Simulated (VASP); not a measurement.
All values below come from HSE06 screened hybrid, VASP's PBE PAW potentials (set 64) (plane waves; VASP 6.6.1).

The input files of a VASP run:

### INCAR
```
SYSTEM = NiO
PREC = Accurate
ENCUT = 240
EDIFF = 1E-6
NELM = 100
ALGO = Normal
LREAL = .FALSE.
LASPH = .TRUE.
ISMEAR = 0
SIGMA = 0.05
GGA = PE
HFSCREEN = 0.2
AEXX = 0.25
LHFCALC = .TRUE.
PRECFOCK = Fast
ISYM = 3
LMAXMIX = 4
LWAVE = .FALSE.
LCHARG = .FALSE.
ISIF = 2
ISPIN = 2
LORBIT = 11
```

**POSCAR**
```
NiO
3.0054810
  0.0000000000   0.7071067826   0.7071067826
  0.7071067826   0.0000000000   0.7071067826
  0.7071067826   0.7071067826   0.0000000000
Ni O
1 1
direct
  0.0000000000   0.0000000000   0.0000000000
  0.5000000000   0.5000000000   0.5000000000
```

File KPOINTS:
```
Automatic
0
gamma
  7 7 7
0 0 0
```

POTCAR, in this order: Ni O (PBE.64 set). Program: vasp_std. The INCAR's line for the spin-polarised start is left out here.

What VASP printed:

**OSZICAR**
```
       N       E                     dE             d eps       ncg     rms          rms(c)
DAV:   1    -0.383173258236E+03   -0.38317E+03   -0.54394E+03  1168   0.838E+02
DAV:   2    -0.432018238027E+03   -0.48845E+02   -0.45010E+02  1135   0.186E+02
DAV:   3    -0.433415239050E+03   -0.13970E+01   -0.13716E+01  1145   0.339E+01
DAV:   4    -0.433421555408E+03   -0.63164E-02   -0.63150E-02  1150   0.221E+00
DAV:   5    -0.179066925711E+02    0.41551E+03   -0.10641E+01  1095   0.501E+01    0.147E+01
DAV:   6    -0.167092405292E+02    0.11975E+01   -0.48776E+00  1103   0.524E+01    0.125E+01
DAV:   7    -0.168297030913E+02   -0.12046E+00   -0.56362E-01  1218   0.113E+01    0.792E+00
DAV:   8    -0.167929339706E+02    0.36769E-01   -0.98860E-02  1118   0.865E+00    0.432E+00
DAV:   9    -0.167800481336E+02    0.12886E-01   -0.30977E-02  1130   0.317E+00    0.231E+00
DAV:  10    -0.167776423426E+02    0.24058E-02   -0.33957E-03  1080   0.230E+00    0.150E+00
DAV:  11    -0.167754738374E+02    0.21685E-02   -0.16140E-03  1101   0.825E-01    0.865E-01
DAV:  12    -0.167751831748E+02    0.29066E-03   -0.40308E-04  1145   0.455E-01    0.510E-01
DAV:  13    -0.167749333242E+02    0.24985E-03   -0.17424E-04  1240   0.285E-01    0.280E-01
DAV:  14    -0.167748941762E+02    0.39148E-04   -0.38182E-05  1150   0.163E-01    0.170E-01
DAV:  15    -0.167748655041E+02    0.28672E-04   -0.16291E-05  1150   0.784E-02    0.969E-02
DAV:  16    -0.167748609762E+02    0.45279E-05   -0.38942E-06  1080   0.491E-02    0.586E-02
DAV:  17    -0.167748581384E+02    0.28378E-05   -0.18367E-06   625   0.266E-02    0.327E-02
DAV:  18    -0.167748577781E+02    0.36033E-06   -0.66900E-07   555   0.173E-02
   1 F= -.16774858E+02 E0= -.16774858E+02  d E =-.348153E-11  mag=     2.0000
```

File OUTCAR:
```
------------------------ aborting loop because EDIFF is reached ----------------------------------------
  FORCE on cell =-STRESS in cart. coord.  units (eV):
  Direction    XX          YY          ZZ          XY          YZ          ZX
  --------------------------------------------------------------------------------------
  Total      -13.8892014    -13.8892014    -13.8892014      0.0000000      0.0000000     -0.0000000
  in kB    -1159.2067258  -1159.2067258  -1159.2067258      0.0000000      0.0000000     -0.0000000
  external PRESSURE =   -1159.2067258 kB  Pullay stress =       0.0000000 kB
  volume of cell :       19.20
      direct lattice vectors                 reciprocal lattice vectors
     0.000000000  2.125196000  2.125196000    -0.235272417  0.235272417  0.235272417
     2.125196000  0.000000000  2.125196000     0.235272417 -0.235272417  0.235272417
     2.125196000  2.125196000  0.000000000     0.235272417  0.235272417 -0.235272417
 POSITION                                       TOTAL-FORCE (eV/Angst)
 -----------------------------------------------------------------------------------
      0.00000      0.00000      0.00000        -0.000000     -0.000000     -0.000000
      2.12520      2.12520      2.12520         0.000000      0.000000      0.000000
 -----------------------------------------------------------------------------------
    total drift:                               -0.000351     -0.000128     -0.000226
  FREE ENERGIE OF THE ION-ELECTRON SYSTEM (eV)
  ---------------------------------------------------
  free  energy   TOTEN  =       -16.7748577781 eV

  energy  without entropy=      -16.7748577781  energy(sigma->0) =      -16.77485778

  exchange ACFDT corr.  =         0.00000000  see jH, gK, PRB 81, 115126

 total charge

# of ion       s       p       d       tot
------------------------------------------
    1        0.310   0.392   8.144   8.845
    2        1.757   3.608   0.000   5.365
--------------------------------------------------
tot          2.067   3.999   8.144  14.210

 magnetization (x)

# of ion       s       p       d       tot
------------------------------------------
    1        0.007   0.008   1.744   1.759
    2        0.026   0.196   0.000   0.222
--------------------------------------------------
tot          0.032   0.204   1.744   1.981
```
(Selected blocks of OUTCAR.)

At this cut-off the stress carries a Pulay error, which pulls relaxed volumes low. The run has a spin-polarised start. Other spin orders were not tried in this run. With one Ni atom per cell the order is ferromagnetic, whereas real NiO is antiferromagnetic.

The structure comes from a computed database's NiO entry; how it stands against other phases isn't given here. The cell was not relaxed at this level. The run is one of a series of settings (ENCUT = 240 against the base run), some of them coarse on purpose.
